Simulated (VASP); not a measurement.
Output of a VASP run:

**OUTCAR**
```
 ion  position               nearest neighbor table
   1  0.250  0.250  0.250-   3 2.72   3 2.72   3 2.72   3 2.72   2 3.14   2 3.14   2 3.14   2 3.14
                             2 3.14   2 3.14
   2  0.750  0.750  0.750-   3 2.72   3 2.72   3 2.72   3 2.72   1 3.14   1 3.14   1 3.14   1 3.14
                             1 3.14   1 3.14
   3  0.000  0.000  0.000-   2 2.72   2 2.72   2 2.72   1 2.72   2 2.72   1 2.72   1 2.72   1 2.72
  LATTYP: Found a face centered cubic cell.
 ALAT       =     6.2822600796
 Subroutine PRICEL returns:
 Original cell was already a primitive cell.
 Subroutine GETGRP returns: Found 48 space group operations
The static configuration has the point symmetry O_h .
The dynamic configuration has the point symmetry O_h .
 Subroutine INISYM returns: Found 48 space group operations
 Subroutine IBZKPT returns following result:
 Found     16 irreducible k-points:

 Following reciprocal coordinates:
            Coordinates               Weight
  0.000000  0.000000  0.000000      1.000000
  0.166667  0.000000  0.000000      8.000000
  0.333333  0.000000  0.000000      8.000000
  0.500000  0.000000  0.000000      4.000000
  0.166667  0.166667  0.000000      6.000000
  0.333333  0.166667  0.000000     24.000000
  0.500000  0.166667  0.000000     24.000000
 -0.333333  0.166667  0.000000     24.000000
 -0.166667  0.166667  0.000000     12.000000
  0.333333  0.333333  0.000000      6.000000
  0.500000  0.333333  0.000000     24.000000
 -0.333333  0.333333  0.000000     12.000000
  0.500000  0.500000  0.000000      3.000000
  0.500000  0.333333  0.166667     24.000000
 -0.333333  0.333333  0.166667     24.000000
 -0.333333  0.500000  0.166667     12.000000
   k-points           NKPTS =     16   k-points in BZ     NKDIM =     16   number of bands    NBANDS=      8
   number of dos      NEDOS =    301   number of ions     NIONS =      3
   total plane-waves  NPLWV =  46656
   dimension x,y,z NGX =    36 NGY =   36 NGZ =   36
   dimension x,y,z NGXF=    72 NGYF=   72 NGZF=   72
   ions per type =               2   1
   PREC   = accura    normal or accurate (medium, high low for compatibility)
   ISTART =      0    job   : 0-new  1-cont  2-samecut
   ICHARG =      2    charge: 1-file 2-atom 10-const
   ISPIN  =      1    spin polarized calculation?
   LNONCOLLINEAR =      F non collinear calculations
   LSORBIT =      F    spin-orbit coupling
   INIWAV =      1    electr: 0-lowe 1-rand  2-diag
   ENCUT  =  520.0 eV  38.22 Ry    6.18 a.u.   8.26  8.26  8.26*2*pi/ulx,y,z
   NELM   =    100;   NELMIN=  2; NELMDL= -5     # of ELM steps
   EDIFF  = 0.1E-06   stopping-criterion for ELM
   LREAL  =      F    real-space projection
   NLSPLINE    = F    spline interpolate recip. space projectors
   LMAXMIX     =    2 max onsite mixed and CHGCAR
   VOSKOWN=      0    Vosko Wilk Nusair interpolation
   EDIFFG = 0.1E-05   stopping-criterion for IOM
   NSW    =      0    number of steps for IOM
   NBLOCK =      1;   KBLOCK =      1    inner block; outer block
   IBRION =     -1    ionic relax: 0-MD 1-quasi-New 2-CG
   NFREE  =      0    steps in history (QN), initial steepest desc. (CG)
   ISIF   =      2    stress and relaxation
   ISYM   =      2    0-nonsym 1-usesym 2-fastsym
   TEIN   =    0.0    initial temperature
   TEBEG  =    0.0;   TEEND  =   0.0 temperature during run
   SMASS  =  -3.00    Nose mass-parameter (am)
   PSTRESS=    0.0 pullay stress
   NELECT =       8.0000    total number of electrons
   EFERMI =   0.00;   METHOD = LEGACY
   ISMEAR =     0;   SIGMA  =   0.05  broadening in eV -4-tet -1-fermi 0-gaus
   IALGO  =     38    algorithm
   LDIAG  =      T    sub-space diagonalisation (order eigenvalues)
   IMIX   =      4    mixing-type and parameters
     AMIX     =   0.40;   BMIX     =  1.00
     AMIX_MAG =   1.60;   BMIX_MAG =  1.00
     AMIN     =   0.10
   GGA     = CX    functional components
   VOSKOWN =     0    Vosko Wilk Nusair interpolation
   LHFCALC =     F    Hartree Fock is set to
   LHFONE  =     F    Hartree Fock one center treatment
   AEXX    =    0.0000 exact exchange contribution
...
```

OSZICAR:
```
       N       E                     dE             d eps       ncg     rms          rms(c)
DAV:   1     0.100364235923E+02    0.10036E+02   -0.28999E+03   256   0.737E+02
DAV:   2    -0.538926713492E+01   -0.15426E+02   -0.14732E+02   352   0.684E+01
DAV:   3    -0.571104593275E+01   -0.32178E+00   -0.32178E+00   344   0.112E+01
DAV:   4    -0.571242732799E+01   -0.13814E-02   -0.13814E-02   392   0.811E-01
DAV:   5    -0.571242960853E+01   -0.22805E-05   -0.22806E-05   344   0.304E-02    0.372E+00
DAV:   6    -0.525073550288E+01    0.46169E+00   -0.11598E+00   272   0.458E+00    0.215E+00
DAV:   7    -0.519436127285E+01    0.56374E-01   -0.41139E-01   320   0.292E+00    0.993E-01
DAV:   8    -0.519785941482E+01   -0.34981E-02   -0.10540E-02   288   0.890E-01    0.206E-01
DAV:   9    -0.519786393129E+01   -0.45165E-05   -0.11439E-04   384   0.776E-02    0.132E-01
DAV:  10    -0.519792143804E+01   -0.57507E-04   -0.14423E-04   280   0.783E-02    0.384E-02
DAV:  11    -0.519791736511E+01    0.40729E-05   -0.80645E-06   328   0.144E-02    0.166E-02
DAV:  12    -0.519791667807E+01    0.68704E-06   -0.50032E-06   288   0.111E-02    0.815E-03
DAV:  13    -0.519791656452E+01    0.11356E-06   -0.24357E-07   384   0.324E-03    0.141E-03
DAV:  14    -0.519791655779E+01    0.67252E-08   -0.73251E-09   208   0.561E-04
   1 F= -.51979166E+01 E0= -.51978599E+01  d E =-.113361E-03
```

### OUTCAR
```
------------------------ aborting loop because EDIFF is reached ----------------------------------------
  FORCE on cell =-STRESS in cart. coord.  units (eV):
  Direction    XX          YY          ZZ          XY          YZ          ZX
  --------------------------------------------------------------------------------------
  Total        0.6759608      0.6759608      0.6759608     -0.0000000      0.0000000     -0.0000000
  in kB       17.4720702     17.4720702     17.4720702     -0.0000000      0.0000000     -0.0000000
  external PRESSURE =      17.4720702 kB  Pullay stress =       0.0000000 kB
  volume of cell :       61.99
      direct lattice vectors                 reciprocal lattice vectors
     0.000000000  3.141130040  3.141130040    -0.159178383  0.159178383  0.159178383
     3.141130040  0.000000000  3.141130040     0.159178383 -0.159178383  0.159178383
     3.141130040  3.141130040  0.000000000     0.159178383  0.159178383 -0.159178383
  FREE ENERGIE OF THE ION-ELECTRON SYSTEM (eV)
  ---------------------------------------------------
  free  energy   TOTEN  =        -5.1979165578 eV

  energy  without entropy=       -5.1978031968  energy(sigma->0) =       -5.19785988
```
(Selected blocks of OUTCAR.)

### POSCAR
```
Mg2Si
1
    0.0000000000     3.1411300398     3.1411300398
    3.1411300398     0.0000000000     3.1411300398
    3.1411300398     3.1411300398     0.0000000000
Mg Si
2 1
Direct
  0.2500000000   0.2500000000   0.2500000000
  0.7500000000   0.7500000000   0.7500000000
  0.0000000000   1.0000000000   1.0000000000
```

### Question
Write an INCAR and KPOINTS that could have produced this output.

### Answer
Several could match; the one computed here: the input of the run itself, vdW-DF-cx, plane waves, VASP's PBE PAW potentials (set 64).

### INCAR
```
SYSTEM = Mg2Si
PREC = Accurate
ENCUT = 520
EDIFF = 1E-7
NELM = 100
ALGO = Normal
LREAL = .FALSE.
LASPH = .TRUE.
ISMEAR = 0
SIGMA = 0.05
GGA = CX
LUSE_VDW = .TRUE.
AGGAC = 0.0
LWAVE = .FALSE.
LCHARG = .FALSE.
ISIF = 2
```

KPOINTS:
```
Automatic
0
Gamma
 6 6 6
```

POTCAR, in this order: Mg Si (PBE.64 set). Program: vasp_std.

The compound is Mg2Si in the antifluorite structure. This cell is one point of a volume scan, at 0.97 of the reference volume.
